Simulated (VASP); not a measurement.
VASP runs on Te₂Mo (space group P6_3/mmc) share one base input (PBE GGA, plane waves, VASP's PBE PAW potentials (set 64)) and change the settings named in each case.

POSCAR:
```
Te2Mo
1.0
  3.6348240000   0.0000000000   0.0000000000
 -1.8174120000   3.1478490000   0.0000000000
  0.0000000000   0.0000000000  14.9319470000
Te Mo
4 2
Cart
 -0.0000018174   2.0985670493   9.3745749655
  1.8174138174   1.0492819507   5.5573720345
  1.8174138174   1.0492819507   1.9086014655
 -0.0000018174   2.0985670493  13.0233455345
 -0.0000018174   2.0985670493   3.7329867500
  1.8174138174   1.0492819507  11.1989602500
```

**KPOINTS**
```
Automatic mesh
0
Gamma
5 5 2
0 0 0
```

**INCAR**
```
SYSTEM = Te2Mo
PREC = Accurate; ENCUT = 300; LREAL = .False.
LASPH = .True.
EDIFF = 1E-6; NELM = 100; ALGO = Normal
LMAXMIX = 4
ISMEAR = 0; SIGMA = 0.01
GGA = PE
ISIF = 2
LWAVE = .False.; LCHARG = .False.
```

POTCAR, in this order: Te Mo_sv (PBE.64 set). Program: vasp_std.

| change | E(σ→0) (eV/atom) | pressure (GPa) | largest force (eV/Å) | −TS (eV) |
|---|---|---|---|---|
| base run | -5.9934 | -3.90 | 0.532 | 0.0000 |
| EDIFF = 1E-09, ENCUT = 420, KPOINTS 7×7×3 Γ-centred mesh | -5.9932 | -3.96 | 0.540 | 0.0000 |
| ENCUT = 180, KPOINTS 1×1×1 Γ-centred mesh shifted by (0.5, 0.5, 0.5) | -6.0452 | -33.04 | 0.046 | 0.0000 |
| ENCUT = 210, SIGMA = 0.5, KPOINTS 8×8×8 Γ-centred mesh | -5.9494 | -12.95 | 0.507 | -0.0983 |
| ENCUT = 240, KPOINTS 6×6×6 Γ-centred mesh | -5.9871 | … | … | 0.0000 |
| ENCUT = 180, KPOINTS 6×6×6 Γ-centred mesh shifted by (0.5, 0.5, 0.5) | -5.7889 | -36.15 | 0.586 | 0.0000 |
| AEXX = 0.25, HFSCREEN = 0.2, ISYM = 3, LHFCALC = .TRUE., PRECFOCK = Fast, KPOINTS 2×2×2 Γ-centred mesh | -7.1190 | -7.28 | 0.989 | 0.0000 |

Problem. Fill in the missing entries.

Solution. 
- ENCUT = 240, KPOINTS 6×6×6 Γ-centred mesh, pressure (GPa): -5.67
- ENCUT = 240, KPOINTS 6×6×6 Γ-centred mesh, largest force (eV/Å): 0.519

Energies of different potentials or functionals have different zeros.  Unless said otherwise, spin-orbit coupling is left out, though it shifts the bands of the heavy elements here. Below 300 eV the pressure carries a Pulay error, which dominates it at 180 and 210 eV. The hybrid run also has a coarser k-mesh than the base run, so its differences from PBE mix functional and mesh.

Left out are runs that ran out of time, are held back, or changed the cell or the kind of run, fixed moments of cells without a moment, rows past the twelfth, gaps on odd meshes, pressures of charged cells and columns that move by less than the noise.

The structure comes from a computed database's Te2Mo entry; how it stands against other phases isn't given here. The cell was not relaxed at this level, forces remain on its atoms, its lattice was scaled by up to 2.5 %.
